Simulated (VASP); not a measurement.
InP (zinc blende): the LDA highest Γ mode (no LO-TO splitting) against the volume, with the cell scaled uniformly; LDA's own equilibrium is at 24.741 Å³/atom. VASP (PAW), 400 eV cut-off, 13×13×13 Γ-centred mesh, Gaussian smearing of 0.010 eV, potentials In_d P.  Unless said otherwise, spin-orbit coupling is left out, though it shifts the bands of the heavy elements here. These are the first row's settings; the mesh is finer where the gap is small. Fit ln ω as a straight line in ln V.

```tsv
V (Å³/atom)	ln(ω/cm⁻¹)
22.514	5.8340
23.256	5.7932
23.999	5.7525
24.741	5.7133
25.483	5.6742
26.225	5.6361
```

Problem. Fit the rows as the text says and predict the value at 21.772.

Solution. The slope is -1.30, a mode Grüneisen parameter of 1.30. The line misses the rows by up to 0.0009 and gives 5.8784 at 21.772. The run gave 5.8758, -0.0026 from the line.

Left out are failed runs and those whose mesh is unfit for this quantity.

The compound is InP in the zinc blende structure.
